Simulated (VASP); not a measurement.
Method: HSE06 screened hybrid, VASP's PBE PAW potentials (set 64) (plane waves; VASP 6.6.1).

VASP ran on this input.

### INCAR
```
SYSTEM = LiSi64
PREC = Normal
ENCUT = 400
EDIFF = 1E-5
NELM = 50
ALGO = Normal
LREAL = Auto
LASPH = .TRUE.
ISMEAR = 0
SIGMA = 0.05
GGA = PE
LWAVE = .FALSE.
LCHARG = .FALSE.
NELMIN = 4
ISYM = 0
NELECT = 255.0
ISPIN = 2
NUPDOWN = 1
MAGMOM = 65*0.0154
LORBIT = 10
HFSCREEN = 0.2
AEXX = 0.25
LHFCALC = .TRUE.
PRECFOCK = Fast
ISIF = 0
```

POSCAR:
```
LiSi64
1.0
 10.9370747000   0.0000000000   0.0000000000
  0.0000000000  10.9370747000   0.0000000000
  0.0000000000   0.0000000000  10.9370747000
Si Li
64 1
Cartesian
  5.4629926917  10.9281243701  10.9318115576
  6.8684005270   1.3368953920   1.3353732530
  8.2123171206   2.7376156856  10.9320867541
  9.5694196221   4.1027682514   1.3720172809
  8.2105332914  10.9279244677   2.7404151765
  9.5697392975   1.3709902174   4.1008520727
 10.9327014560  10.9327259015  10.9347102051
  1.3608635745   1.3658693817   1.3614049903
  2.7287943705   2.7272493064   0.0001571176
  4.0988004535   4.1010070379   1.3566621202
  5.4727496549   5.4696628176   0.0035758569
  6.8385521717   6.8396744108   1.3640330228
  8.2030999523   8.2018130414  10.9365943262
  9.5679669325   9.5709904234   1.3643229570
  2.7227699050  10.9301065344   2.7256200027
  4.0978198606   1.3441856150   4.1012962590
  5.5090328294   2.6863689142   2.7001498394
  6.8510374834   4.1040251291   4.1083645994
  8.2015875222   5.4706040557   2.7314784533
  9.5694226933   6.8318422764   4.1014749861
  5.4737540415  10.9290711751   5.4751338005
  6.8370067904   1.3656566392   6.8371278015
  8.2061668918   2.7265113820   5.4768122838
  9.5698601894   4.1022224652   6.8368094123
  8.2023492370  10.9348877652   8.2036124068
  9.5676422403   1.3656788272   9.5689748255
 10.9270093714   5.4614330638  10.9320080312
  1.3315312337   6.8717626297   1.3336485310
  2.7392771673   8.2082348684  10.9300710666
  4.1006935551   9.5703730485   1.3683285206
 10.9361758398   2.7275344556   2.7313435916
  1.3518871684   4.1000596718   4.1063099825
  2.6872336584   5.5111568180   2.6958815902
  4.1016910404   6.8567734301   4.1043117177
  5.4745407267   8.2032562376   2.7293696169
  6.8358339773   9.5702141853   4.1010564439
 10.9288553134  10.9289725719   5.4639052287
  1.3344437723   1.3357494020   6.8704366920
  2.6983818591   2.6878197981   5.5156605457
  4.1039645585   4.1055834763   6.8601050610
  5.5131135285   5.5154593505   5.5210144341
  6.8743406141   6.8769348292   6.8748809023
  8.2156130321   8.2106497822   5.4642748887
  9.5710792488   9.5742510792   6.8391208734
  2.7395159652  10.9269161088   8.2138871618
  4.1015150497   1.3705261190   9.5712722816
  5.4766959177   2.7264886361   8.2098233615
  6.8351048069   4.1027085110   9.5745785451
  8.2118323556   5.4616329869   8.2155948219
  9.5709430648   6.8408633364   9.5706940090
 10.9251052606   8.2078733226   2.7408241498
  1.3654615021   9.5702307057   4.1005465280
 10.9345925298   5.4707677892   5.4776451158
  1.3625188581   6.8413405833   6.8391092855
  2.7267152578   8.2052878201   5.4765406878
  4.1012637256   9.5704638656   6.8369563093
 10.9289577817   2.7374487563   8.2139639138
  1.3674517216   4.1027907085   9.5727916130
  2.7248398481   5.4739666495   8.2090698189
  4.1013158921   6.8332571555   9.5725269522
  5.4635921112   8.2105619115   8.2176080967
  6.8393791808   9.5741598334   9.5720333653
 10.9352069298   8.2033911672   8.2045611663
  1.3642905143   9.5704503659   9.5700564749
  4.1053530705   4.1117273584   4.1072824437
```

KPOINTS:
```
Automatic mesh
0
Gamma
1 1 1
0 0 0
```

POTCAR, in this order: Si Li (PBE.64 set). Program: vasp_gam. Read from the step before: WAVECAR.

The resulting files:

**OSZICAR**
```
       N       E                     dE             d eps       ncg     rms          rms(c)
DAV:   1    -0.410328447231E+03   -0.41033E+03   -0.12602E+01   648   0.799E+00    0.195E+01
DAV:   2    -0.410447396213E+03   -0.11895E+00   -0.30084E-01   756   0.119E+00    0.128E+01
DAV:   3    -0.410444275572E+03    0.31206E-02   -0.20232E-02   738   0.255E-01    0.755E+00
DAV:   4    -0.410437951808E+03    0.63238E-02   -0.42153E-03   738   0.126E-01    0.434E+00
DAV:   5    -0.410435726101E+03    0.22257E-02   -0.11049E-03   711   0.658E-02    0.249E+00
DAV:   6    -0.410434981764E+03    0.74434E-03   -0.30248E-04   738   0.344E-02    0.142E+00
DAV:   7    -0.410434739653E+03    0.24211E-03   -0.96308E-05   711   0.187E-02    0.812E-01
DAV:   8    -0.410434662998E+03    0.76655E-04   -0.37593E-05   450   0.109E-02    0.466E-01
DAV:   9    -0.410434643362E+03    0.19635E-04   -0.22165E-05   360   0.782E-03    0.264E-01
DAV:  10    -0.410434640696E+03    0.26665E-05   -0.13211E-05   360   0.512E-03
   1 F= -.41043464E+03 E0= -.41043459E+03  d E =-.103408E-03  mag=     1.0000
```

**OUTCAR**
```
------------------------ aborting loop because EDIFF is reached ----------------------------------------
  volume of cell :     1308.29
      direct lattice vectors                 reciprocal lattice vectors
    10.937074700  0.000000000  0.000000000     0.091432127  0.000000000  0.000000000
     0.000000000 10.937074700  0.000000000     0.000000000  0.091432127  0.000000000
     0.000000000  0.000000000 10.937074700     0.000000000  0.000000000  0.091432127
 POSITION                                       TOTAL-FORCE (eV/Angst)
 -----------------------------------------------------------------------------------
      5.46299     10.92812     10.93181         0.051922     -0.111833      0.032501
      6.86840      1.33690      1.33537        -0.051800      0.118737     -0.011723
      8.21232      2.73762     10.93209         0.041503     -0.124637      0.030565
      9.56942      4.10277      1.37202        -0.046784      0.113721     -0.036606
      8.21053     10.92792      2.74042         0.043963     -0.115992      0.024029
      9.56974      1.37099      4.10085        -0.042915      0.109051     -0.026628
     10.93270     10.93273     10.93471         0.053232     -0.122458      0.042412
      1.36086      1.36587      1.36140        -0.041688      0.120316     -0.024383
      2.72879      2.72725      0.00016         0.041194     -0.111968      0.033469
      4.09880      4.10101      1.35666        -0.031653      0.108934     -0.052552
      5.47275      5.46966      0.00358         0.042806     -0.110842      0.026537
      6.83855      6.83967      1.36403        -0.052262      0.116937     -0.021923
      8.20310      8.20181     10.93659         0.048554     -0.119853      0.037528
      9.56797      9.57099      1.36432        -0.042499      0.120001     -0.024045
      2.72277     10.93011      2.72562         0.049969     -0.106886      0.037063
      4.09782      1.34419      4.10130        -0.033365      0.116774     -0.021778
      5.50903      2.68637      2.70015         0.038469     -0.083538      0.015556
      6.85104      4.10403      4.10836        -0.021496      0.101460     -0.039095
      8.20159      5.47060      2.73148         0.049432     -0.115111      0.030891
      9.56942      6.83184      4.10147        -0.044652      0.130683     -0.023109
      5.47375     10.92907      5.47513         0.045484     -0.109337      0.035915
      6.83701      1.36566      6.83713        -0.046447      0.118021     -0.027378
      8.20617      2.72651      5.47681         0.034869     -0.112896      0.030533
      9.56986      4.10222      6.83681        -0.046133      0.115081     -0.027498
      8.20235     10.93489      8.20361         0.042438     -0.114948      0.032611
      9.56764      1.36568      9.56897        -0.036432      0.124546     -0.027707
     10.92701      5.46143     10.93201         0.048951     -0.100878      0.030318
      1.33153      6.87176      1.33365        -0.027962      0.095645     -0.012190
      2.73928      8.20823     10.93007         0.029753     -0.119766      0.035562
      4.10069      9.57037      1.36833        -0.043363      0.118525     -0.027875
     10.93618      2.72753      2.73134         0.042251     -0.113433      0.026058
      1.35189      4.10006      4.10631        -0.060333      0.107445     -0.031601
      2.68723      5.51116      2.69588         0.054929     -0.109658      0.032267
      4.10169      6.85677      4.10431        -0.048255      0.110231     -0.029504
      5.47454      8.20326      2.72937         0.039669     -0.117677      0.036969
      6.83583      9.57021      4.10106        -0.045955      0.114100     -0.025174
     10.92886     10.92897      5.46391         0.050892     -0.111815      0.042985
      1.33444      1.33575      6.87044        -0.028160      0.118243     -0.035280
      2.69838      2.68782      5.51566         0.019462     -0.086632      0.023882
      4.10396      4.10558      6.86011        -0.049124      0.100247     -0.021889
      5.51311      5.51546      5.52101         0.038115     -0.112858      0.012064
      6.87434      6.87693      6.87488        -0.057490      0.085229     -0.041082
      8.21561      8.21065      5.46427         0.032389     -0.116805      0.041462
      9.57108      9.57425      6.83912        -0.045773      0.116781     -0.041930
      2.73952     10.92692      8.21389         0.036045     -0.111443      0.023488
      4.10152      1.37053      9.57127        -0.044396      0.109423     -0.029845
      5.47670      2.72649      8.20982         0.040635     -0.114296      0.022425
      6.83510      4.10271      9.57458        -0.044025      0.116172     -0.040252
      8.21183      5.46163      8.21559         0.040963     -0.106560      0.027092
      9.57094      6.84086      9.57069        -0.050066      0.110030     -0.030336
     10.92511      8.20787      2.74082         0.050023     -0.112749      0.019748
      1.36546      9.57023      4.10055        -0.040680      0.117768     -0.023873
     10.93459      5.47077      5.47765         0.044446     -0.116497      0.029405
      1.36252      6.84134      6.83911        -0.039805      0.112437     -0.035904
      2.72672      8.20529      5.47654         0.046059     -0.120665      0.029057
      4.10126      9.57046      6.83696        -0.042936      0.112739     -0.031271
     10.92896      2.73745      8.21396         0.045792     -0.123910      0.026780
      1.36745      4.10279      9.57279        -0.046145      0.112972     -0.037183
      2.72484      5.47397      8.20907         0.055372     -0.122078      0.024674
      4.10132      6.83326      9.57253        -0.041532      0.126507     -0.032527
      5.46359      8.21056      8.21761         0.050190     -0.116601      0.022373
      6.83938      9.57416      9.57203        -0.057911      0.115938     -0.030125
     10.93521      8.20339      8.20456         0.050798     -0.126030      0.035459
      1.36429      9.57045      9.57006        -0.040244      0.122628     -0.027831
      4.10535      4.11173      4.10728        -0.008288     -0.016672     -0.001583
 -----------------------------------------------------------------------------------
    total drift:                                0.020757      0.028090      0.016143
  FREE ENERGIE OF THE ION-ELECTRON SYSTEM (eV)
  ---------------------------------------------------
  free  energy   TOTEN  =      -410.4346406959 eV

  energy  without entropy=     -410.4345372881  energy(sigma->0) =     -410.43458899

  exchange ACFDT corr.  =         0.00000000  see jH, gK, PRB 81, 115126

 total charge

# of ion       s       p       d       tot
------------------------------------------
    1        0.747   0.959   0.000   1.706
    2        0.749   0.957   0.000   1.706
    3        0.748   0.959   0.000   1.707
    4        0.747   0.957   0.000   1.705
    5        0.747   0.959   0.000   1.706
    6        0.747   0.957   0.000   1.705
    7        0.747   0.957   0.000   1.705
    8        0.747   0.958   0.000   1.706
    9        0.747   0.957   0.000   1.705
   10        0.747   0.950   0.000   1.696
   11        0.747   0.957   0.000   1.704
   12        0.747   0.959   0.000   1.706
   13        0.747   0.958   0.000   1.705
   14        0.748   0.959   0.000   1.706
   15        0.747   0.957   0.000   1.704
   16        0.747   0.950   0.000   1.697
   17        0.749   0.959   0.000   1.708
   18        0.747   0.950   0.000   1.696
   19        0.747   0.957   0.000   1.704
   20        0.747   0.957   0.000   1.705
   21        0.747   0.957   0.000   1.704
   22        0.747   0.958   0.000   1.706
   23        0.747   0.957   0.000   1.705
...
```
(Selected blocks of OUTCAR.)

The cell is charged, with a uniform compensating background. The supercell is sampled at Γ alone, which is coarse: total energies, pressure and levels can be off, energies of defects by several tenths of an eV.

The cell is a supercell with a defect, built from Si (diamond): Li_i, charge +2. This is no Li²⁺ ion: lithium gives up only its one valence electron, and the second electron is missing from silicon's valence band. That hole is spread over the whole supercell (the spin moment is about 0.007 μB on each Si and almost none on Li), so the energy isn't that of a localised +2 defect state. The cell's shape comes from a PBE relaxation.
